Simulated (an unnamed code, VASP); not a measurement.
# Cross-check of WS2 between VASP and the unnamed code, part 2 of 2

One calculation is typed for both programs; each brings its own data sets. How far apart do they land? The cell is taken from a series of runs on this material, whose earlier steps may have relaxed, scaled, displaced or heated it; both programs get it as it stands.

VASP 6.6.1 and the unnamed code.

So far: Starting point; VASP: zone-centre phonons, PBEsol, pair 1.

### 3. The unnamed code: zone-centre phonons, PBEsol, pair 1

Level of this step: the unnamed code beside VASP: Kohn-Sham DFT, plane waves, PBEsol (unnamed code).

The unnamed code runs on its PAW soft_1 files.

The same cell, functional, mesh and smearing now go to the unnamed code, which takes its cutoff from its data sets.

The input, input.yaml:

```yaml
crystal:
  lattice:
    - [3.1757847322, 0.0, 0.0]
    - [-1.5878923661, 2.7503102551, 0.0]
    - [0.0, 0.0, 29.504]
  atoms:
    - { symbol: W, position: [0.0, 0.0, 0.3389370933] }
    - { symbol: S, position: [0.3333333333, 0.6666666667, 0.3922338853] }
    - { symbol: S, position: [0.6666666667, 0.3333333333, 0.2856403013] }
  periodic: [true, true, false]
kpoints:
  mp_grid: { grid: [15, 15, 1] }
hamiltonian:
  xc: pbesol
  pseudopotentials: { kind: paw, paw: { folder: soft_1 }, xc_functional: pbe }
scf:
  occupations: { method: methfessel_paxton, width: 0.2 }
output:
  eigenvalues: true
phonons:
  method: dfpt
```

On the command line:

```sh
> dft run input.yaml --threads 4 --pin off --max-ram 16384MiB --backend cpu --events-out ev --progress --plain --runs-dir out
```

Numbers of over 12 decimals in the logs are rounded to 6 here.

Log:

```text
Warning: crystal.symmetry: narrowed to the stabiliser of the run's FFT grids — unitary ops 12 → 6. A phonons.method: dfpt run fills in the rows of the dynamical matrix that it does not solve by its symmetry operations, which is exact only for operations that map its FFT grids onto themselves: filled in by any other, the frequencies could depend on the order in which like atoms are typed, or, by more than the grids' own error, on where the crystal sits among the grids' points. Excluded: 6 operations. The run can therefore solve more perturbations, solve them on more k-points, or both, and cost more. [rest of the remark cut]
Engine: dft, aarch64-unknown-linux-gnu
Pseudopotentials: kind: paw
Pseudopotential: W, paw, valence charge 14, recommended cutoff 420 eV (normal), soft_1/W.paw
Pseudopotential: S, paw, valence charge 6, recommended cutoff 420 eV (normal), soft_1/S.paw
Functional definition: PBEsol
  exchange = pbesol_x
  correlation = pbesol_c
Crystal: 3 atoms, lattice volume = 257.700 Å³
Basis set: ecut = 420 eV, 5055 PW (Γ), exchange–correlation on 48×48×400 points (8 copies of the dense FFT grid, shifted against one another)
Bands: 17, of which v1, the nominal top of the filled ones, is band 13 counted from 1 (12 counted from 0)
Symmetry: 12 space group operations
k-points: 64 of 225 (irreducible under 2 space group operations, time reversal used)
Non-local potential: W, projectors of the file, l = 0: 3, l = 1: 2, l = 2: 2, l = 3: 1
Non-local potential: S, projectors of the file, l = 0: 2, l = 1: 2, l = 2: 1
PAW form: soft (Blöchl's): semilocal exchange-correlation on the pseudo side does not see the compensation charge
PAW frozen core: W, regenerated for the run's functional, and the local potential with it (the file was generated under x = pbe(κ = 0.804, μ = 0.219515), c = pbe(β = 0.066725))
PAW frozen core: S, regenerated for the run's functional, and the local potential with it (the file was generated under x = pbe(κ = 0.804, μ = 0.219515), c = pbe(β = 0.066725))
PAW one-centre angular grid: W, 590 points (default); XC on 64 Gauss nodes
PAW one-centre angular grid: S, 110 points (default); XC on 64 Gauss nodes
Initial density: superposition of atomic densities (neutral atoms: chi_scale 0, normalization atom)
Initial wavefunctions: pseudopotential atomic-orbital guess
Functional: x = pbesol(κ = 0.804, μ = 0.123457), c = pbesol(β = 0.046)
SCF iter   1: F=—  HF=-12029.578479 eV  |F-HF|=—  |Δ(HF+E_count)|=         —  Δρ=2.05e-2  dr2=1.26e0  ethr=3.10e-3  ⟨swp⟩=16.1  Hψ=11828  notcnv=0
preconditioner: auto → LDOS  [insulator: Δε(μ)=0.196 eV  Ē_g=8.879 eV  σ=0.200 eV  W_gap=0.58  n_scr=16 (ndim 8)  ℏωp=9.8 eV  f_vac=0.756  D(μ)=1.12/eV (n_scr^D=8)  ε∞_Penn≈2.2  β→1.0]
SCF iter   2: F=—  HF=-12029.334201 eV  |F-HF|=—  |Δ(HF+E_count)|=   2.44e-1  S|Δr|=    0.00e0  Δρ=1.08e-2  dr2=6.00e-1  ethr=3.10e-3  ⟨swp⟩=4.9  Hψ=3933  notcnv=0
SCF iter   3: F=—  HF=-12029.153982 eV  |F-HF|=—  |Δ(HF+E_count)|=   1.80e-1  S|Δr|=    0.00e0  Δρ=2.46e-3  dr2=1.89e-2  ethr=2.31e-3  ⟨swp⟩=3.3  Hψ=2668  notcnv=0
SCF iter   4: F=—  HF=-12029.152659 eV  |F-HF|=—  |Δ(HF+E_count)|=   1.32e-3  S|Δr|=    0.00e0  Δρ=8.05e-4  dr2=1.69e-3  ethr=7.28e-5  ⟨swp⟩=3.3  Hψ=2622  notcnv=0
SCF iter   5: F=—  HF=-12029.152164 eV  |F-HF|=—  |Δ(HF+E_count)|=   4.95e-4  S|Δr|=    0.00e0  Δρ=1.51e-4  dr2=2.17e-5  ethr=6.51e-6  ⟨swp⟩=3.4  Hψ=2562  notcnv=0
SCF iter   6: F=—  HF=-12029.152196 eV  |F-HF|=—  |Δ(HF+E_count)|=   3.14e-5  S|Δr|=    0.00e0  Δρ=3.01e-5  dr2=4.06e-6  ethr=8.36e-8  ⟨swp⟩=4.2  Hψ=2913  notcnv=0
SCF iter   7: F=—  HF=-12029.152198 eV  |F-HF|=—  |Δ(HF+E_count)|=   2.09e-6  S|Δr|=    0.00e0  Δρ=7.96e-6  dr2=1.23e-7  ethr=1.56e-8  ⟨swp⟩=3.4  Hψ=2196  notcnv=0
SCF iter   8: F=—  HF=-12029.152082 eV  |F-HF|=—  |Δ(HF+E_count)|=   1.16e-4  S|Δr|=    0.00e0  Δρ=1.83e-6  dr2=5.00e-9  ethr=4.72e-10  ⟨swp⟩=4.0  Hψ=2884  notcnv=0
SCF iter   9: F=—  HF=-12029.152082 eV  |F-HF|=—  |Δ(HF+E_count)|=   2.58e-8  S|Δr|=    0.00e0  Δρ=4.40e-7  dr2=4.43e-10  ethr=1.92e-11  ⟨swp⟩=3.5  Hψ=2576  notcnv=0
SCF iter  10: F=—  HF=-12029.152082 eV  |F-HF|=—  |Δ(HF+E_count)|=  2.06e-10  S|Δr|=    0.00e0  Δρ=1.29e-7  dr2=3.37e-11  ethr=1.70e-12  ⟨swp⟩=4.1  Hψ=2768  notcnv=0
SCF iter  11: F=-12029.152082 eV  HF=-12029.152082 eV  |F-HF|=1.64e-11  |Δ(HF+E_count)|=  5.64e-11  S|Δr|=    0.00e0  Δρ=9.00e-9  dr2=2.59e-13  ethr=1.00e-12  ⟨swp⟩=15.5  Hψ=9756  notcnv=0
SCF 1 converged in 11 iterations: F = -12029.152082 eV  dr2 = 2.59e-13
  greatest PAW one-centre occupation: 0.999 electrons in one spin orbital (limit 2), on the W atom at site 0 (counted from 0), in its partial waves of l = 0
DFPT response loops at Γ: preconditioner auto → none (partly filled bands, converged f_vac=0.762); β = 0.50; Broyden in place of MSR1
SCF converged after 11 iterations
Stability not checked: this state was not tested for a lower state beside it, because cold or Methfessel-Paxton smearing, or corrected tetrahedra, fill the levels in a way that the test cannot read (fill_not_monotonic; see scf.lower_state_search)
Free energy (F): -12029.152082 eV
Harris-Foulkes:  -12029.152082 eV  (|F-HF|=1.64e-11)
Internal energy: -12029.152036 eV  (E = F + TS)
E sigma→0 (E₀):  -12029.152071 eV
Entropy (-TS):   -0.000046 eV (-0.015 meV/atom)
Fermi energy:    -4.870007 eV
Step filling:    the computed levels leave a gap of 0.0593 eV = 0.3 smearing widths at the electron count; against every level under it full and every level over it empty, smearing changes F+E_penalty+E_count by +0.724 meV and its σ→0 estimate by +0.736 meV
--- Per-component energies (eV) ---
  E_band       = -623.899544
  E_kinetic    = 633.759767
  E_local      = -43133.445352  (includes V_loc(G=0)·N_el)
  E_nonlocal   = 46.926108
  E_hartree    = 21204.314578
  E_xc         = -441.888761
  E_vxc        = -396.237881  (∫ρ·V_xc dr)
  E_paw        = -9635.684203  (= ΣΔE_a)
  E_vpaw       = -183.531560  (= ΣTr[D̂ρ^β])
  E_aug_tail   = 0.000156  (compensation charges beyond the density's cutoff)
  E_ewald      = 19296.519916
  E_core_change = 0.345757  (= ΣΔE_core)
  E_smearing   = -0.000046  (= −TS)
  E_closure    = 0.000000  (closes the sum)
  Σ components = -12029.152082   (vs F -12029.152082, Δ=0.00e0)
--- Band table (eV; the first three rows and the last of 64) ---
  k-point 0: bands = [... 9 lower, -8.1971, -5.8553, -5.7427, -5.7427, -5.3647, -5.3647, -1.4043, -1.4043]
  k-point 1: bands = [... 9 lower, -7.9357, -6.4390, -6.1795, -5.8517, -5.0133, -4.9317, -1.6676, -1.4387]
  k-point 2: bands = [... 9 lower, -7.7672, -7.3586, -6.6800, -5.9556, -4.7056, -4.4431, -2.1071, -1.4854]
  k-point 63: bands = [... 9 lower, -9.5353, -9.2103, -8.0762, -5.2308, -4.5954, -2.7142, -2.4000, -0.2654]
--- Phonons (Γ-DFPT): 6 representative perturbations + reference, on 64 of 225 k-points (Σ response iterations 33) ---
  ASR residual: 3.290e-5 → 0.000e0 eV/Å²; symmetrization residual: 1.602e-5 eV/Å²
  The last average, over the group as it would stand without the narrowing to the FFT grids, took up to 2.206e-6 eV/Å² of the zone centre's force constants
  ASR residual per site (eV/Å²): 3.29e-5 1.09e-5 5.74e-6
  Γ frequencies (cm⁻¹): 0.00 0.00 0.00 227.59 227.59 273.20 273.20 368.99 384.64
  non-analytic LO–TO correction: not included (Born effective charges unavailable; polar crystals: no LO–TO splitting at Γ)
```

The job ended after 64 s (4 threads of Arm Neoverse V1, shared host; peak memory 1.3 GiB).

The column dr2 measures how far the density is from self-consistency, as an energy; F and HF (Harris–Foulkes) agree once it is small.

### 4. Comparison

Known differences besides the potentials themselves: the unnamed code cuts the interaction across the vacuum, VASP repeats the sheet without a dipole correction; the data sets hold 26 valence electrons in the unnamed code (on its PAW soft_1 files) and 18 in VASP; the cutoff is 420 eV in the unnamed code and 600 eV in VASP; the unnamed code makes its cores anew for this functional, VASP keeps those of its PBE data sets. Total energies have different zeros and are not compared.

Compared:

```csv
quantity,unnamed code,VASP,difference
optical mode 1 to 2 (cm⁻¹),227.6,232.3,-2.01 %
optical mode 3 to 4 (cm⁻¹),273.2,276.2,-1.08 %
optical mode 5 (cm⁻¹),369.0,373.3,-1.15 %
optical mode 6 (cm⁻¹),384.6,386.4,-0.46 %
```

Modes are paired by rising frequency, not by their patterns, so a pair may set unlike modes beside each other; they are those without the splitting of longitudinal modes. Where the cell holds vacuum, a pressure given here is an average over it and none of the material.

### 5. VASP: zone-centre phonons, PBEsol, pair 2

Second derivatives magnify differences that forces hide, and they need a tight electronic threshold.

The input, INCAR:

```
SYSTEM = WS2
PREC = Accurate
ENCUT = 600
EDIFF = 1E-08
NELM = 120
ISMEAR = 1
SIGMA = 0.2
LREAL = .FALSE.
ALGO = Normal
GGA = PS
NBANDS = 15
LASPH = .TRUE.
LORBIT = 11
LWAVE = .FALSE.
LCHARG = .FALSE.
ISIF = 2
IBRION = 8
GGA_COMPAT = .FALSE.
NELMDL = -8
KPAR = 2
```

The input, POSCAR:

```
WS2
1.0
    3.2072281454      0.0000000000      0.0000000000
   -1.6036140727      2.7230794605      0.0000000000
    0.0000000000      0.0000000000     29.5040000000
W S
1 2
Direct
    0.0000000000      0.0000000000      0.3389370933
    0.3358594097      0.6717188194      0.3922363985
    0.6641405903      0.3282811806      0.2856377881
```

The input, KPOINTS:

```
Automatic mesh
0
Gamma
15 15 1
0 0 0
```

The projector-augmented-wave data sets are W and S (PBE family, release 64).

On the command line:

```sh
> mpirun -np 2 vasp_std
```

Log:

```text
[banner, memory and clock lines left out]
running    2 mpi-ranks, on    1 nodes
[...]
[... a notice as in an earlier step ...]

 LDA part: xc-table for (Slater+PW92), standard interpolation
 POSCAR, INCAR and KPOINTS ok, starting setup
[...]
entering main loop
       N       E                     dE             d eps       ncg     rms          rms(c)
DAV:   1     0.144236086435E+03    0.14424E+03   -0.60886E+03  1920   0.944E+02
DAV:   2    -0.644543415334E+01   -0.15068E+03   -0.14089E+03  3413   0.167E+02
DAV:   3    -0.254253679476E+02   -0.18980E+02   -0.18770E+02  2704   0.742E+01
DAV:   4    -0.258412139662E+02   -0.41585E+00   -0.41303E+00  2623   0.136E+01
[...]
DAV:  29    -0.243825915885E+02   -0.39075E-07    0.63536E-10  1730   0.672E-05    0.306E-05
DAV:  30    -0.243825916047E+02   -0.16237E-07    0.72173E-10  1807   0.529E-05    0.170E-05
DAV:  31    -0.243825916091E+02   -0.43569E-08    0.81003E-10  1597   0.291E-05
   1 F= -.24382592E+02 E0= -.24382494E+02  d E =-.292303E-03
[...]
RMM:   7    -0.928359170616E-01   -0.15566E-06   -0.57331E-08  3499   0.105E-03    0.196E-03
RMM:   8    -0.928453660085E-01   -0.94489E-05   -0.11956E-07  3214   0.120E-03    0.556E-04
RMM:   9    -0.928453668679E-01   -0.85938E-09   -0.22076E-08  3516   0.317E-04    0.221E-04
 first order change of Fermi-energy  -0.13832E-01
 force on displaced ion       2 direction 2 :   0.000  -6.871  -0.115
 Linear response progress:
  Degree of freedom:   6/  6
       N       E                     dE             d eps       ncg     rms          rms(c)
RMM:   1    -0.160636583075E+00   -0.16064E+00    0.20920E-02  4619   0.217E+00
RMM:   2    -0.157517861720E+00    0.31187E-02   -0.34862E-03  3113   0.442E-01    0.351E-01
RMM:   3    -0.157509148645E+00    0.87131E-05   -0.43341E-04  3258   0.125E-01    0.247E-01
RMM:   4    -0.157771526158E+00   -0.26238E-03   -0.37925E-04  3213   0.923E-02    0.618E-02
[...]
RMM:  16    -0.157671513159E+00    0.12028E-07    0.94901E-08  3745   0.234E-05    0.290E-06
RMM:  17    -0.157671492200E+00    0.20959E-07    0.17563E-08  3641   0.139E-05    0.148E-06
RMM:  18    -0.157671488976E+00    0.32238E-08    0.13446E-08  3427   0.929E-06    0.111E-06
 first order change of Fermi-energy  -0.48381E+00
 force on displaced ion       2 direction 3 :  -0.000  -0.156 -14.747
 Linear response finished
```

Parts of OUTCAR (step 5):

```text
  Total       -1.2227629     -0.0505521     -0.0685571      0.0000000     -0.0038930      0.0000000
  in kB       -7.6029436     -0.3143246     -0.4262773      0.0000000     -0.0242059      0.0000000
  external PRESSURE =      -2.7811818 kB  Pullay stress =       0.0000000 kB

 POSITION                                       TOTAL-FORCE (eV/Angst)
 -----------------------------------------------------------------------------------
      0.00000      0.00000     10.00000         0.000000     -0.000000      0.000000
      0.00000      1.82914     11.57254        -0.000000     -0.001183     -0.019313
      1.60361      0.89394      8.42746         0.000000      0.001183      0.019313
 -----------------------------------------------------------------------------------
    total drift:                               -0.000000     -0.000000     -0.000005

[... 2 further parts left out ...]
```

### 6. The unnamed code: zone-centre phonons, PBEsol, pair 2

The same cell, functional, mesh and smearing now go to the unnamed code, which takes its cutoff from its data sets.

The cell is taken from a series of runs on this material, whose earlier steps may have relaxed, scaled, displaced or heated it; both programs get it as it stands.

input.yaml, the sections that differ from step 3:

```yaml
crystal:
  lattice:
    - [3.2072281454, 0.0, 0.0]
    - [-1.6036140727, 2.7230794605, 0.0]
    - [0.0, 0.0, 29.504]
  atoms:
    - { symbol: W, position: [0.0, 0.0, 0.3389370933] }
    - { symbol: S, position: [0.3358594097, 0.6717188194, 0.3922363985] }
    - { symbol: S, position: [0.6641405903, 0.3282811806, 0.2856377881] }
  periodic: [true, true, false]
# kpoints, hamiltonian, scf, output, phonons: as in step 3
```

On the command line:

```sh
> dft run input.yaml --threads 4 --pin off --max-ram 16384MiB --backend cpu --events-out ev --progress --plain --runs-dir out
```

Log:

```text
[...]
Crystal: 3 atoms, lattice volume = 257.674 Å³
Basis set: ecut = 420 eV, 5063 PW (Γ), exchange–correlation on 48×48×400 points (8 copies of the dense FFT grid, shifted against one another)
Bands: 17, of which v1, the nominal top of the filled ones, is band 13 counted from 1 (12 counted from 0)
Symmetry: 4 space group operations
[...]
k-point 2: bands = [... 9 lower, -7.7037, -7.2997, -6.8020, -5.8850, -4.7183, -4.5277, -2.0820, -1.5119]
  k-point 63: bands = [... 9 lower, -9.5342, -9.2258, -8.0640, -5.2079, -4.5624, -2.8873, -2.3538, -0.2973]
[...]
ASR residual: 3.427e-5 → 0.000e0 eV/Å²; symmetrization residual: 1.302e-5 eV/Å²
[...]
ASR residual per site (eV/Å²): 3.43e-5 1.13e-5 1.09e-5
  Γ frequencies (cm⁻¹): 0.00 0.00 0.00 219.20 232.60 272.31 274.09 369.35 384.37
[...]
[key lines of the parts left out:]
SCF converged after 11 iterations
Free energy (F): -12029.146334 eV
Fermi energy:    -4.871934 eV
```

Wall time 82 s (4 threads of Arm Neoverse V1, shared host); peak memory 1.3 GiB.

### 7. Side by side

What differs besides the data sets and the points named for the pairs above, as far as they apply: the data sets hold 26 valence electrons in the unnamed code (on its PAW soft_1 files) and 18 in VASP. Total energies have different zeros and are not compared.

Compared:

| quantity | unnamed code | VASP | difference |
| --- | --- | --- | --- |
| optical mode 1 (cm⁻¹) | 219.2 | 225.2 | -2.66 % |
| optical mode 2 (cm⁻¹) | 232.6 | 233.8 | -0.50 % |
| optical mode 3 (cm⁻¹) | 272.3 | 274.2 | -0.68 % |
| optical mode 4 (cm⁻¹) | 274.1 | 275.6 | -0.55 % |
| optical mode 5 (cm⁻¹) | 369.4 | 373.5 | -1.10 % |
| optical mode 6 (cm⁻¹) | 384.4 | 386.4 | -0.53 % |

Modes are paired by rising frequency, not by their patterns, so a pair may set unlike modes beside each other; they are those without the splitting of longitudinal modes. Where the cell holds vacuum, a pressure given here is an average over it and none of the material.

### 8. Summary of results

* r.m.s. difference of the optical zone-centre modes, each program's sorted by frequency (zone-centre phonons, PBEsol, pair 1): 3.7 cm⁻¹
* difference in optical mode 1 to 2 (zone-centre phonons, PBEsol, pair 1): -2.0 %
* r.m.s. difference of the optical zone-centre modes, each program's sorted by frequency (zone-centre phonons, PBEsol, pair 2): 3.3 cm⁻¹
* difference in optical mode 1 (zone-centre phonons, PBEsol, pair 2): -2.7 %

**Reading.** The r.m.s. difference of the optical zone-centre modes, each program's sorted by frequency is 3.7 cm⁻¹ (zone-centre phonons, PBEsol, pair 1). The data sets hold unlike numbers of valence electrons (26 in the unnamed code and 18 in VASP), so part of the differences may come from the potentials. Among the rows given in per cent, the largest difference of the zone-centre phonons, PBEsol, pair 1 pair is in optical mode 1 to 2, -2.0 %. Among the rows given in per cent, the largest difference of the zone-centre phonons, PBEsol, pair 2 pair is in optical mode 1, -2.7 %. Such differences can come from data sets, numerical settings and the points named under the comparisons, not from the functional's error against experiment.

[Lines on the potential files, build, host, timing and source positions are cut from VASP's logs without a mark.]

[Logs are printed without paths, hosts, clocks, repeated set-up lines and the standing remarks that a program may print on its own settings, such as how far it seeks lower states.]

[Hosts, paths, dates, database ids (printed as entryN), source tags and the programs' standing remarks are cut or masked in the printed files.]

[VASP runs that did not converge can be left out without a line of their own.]
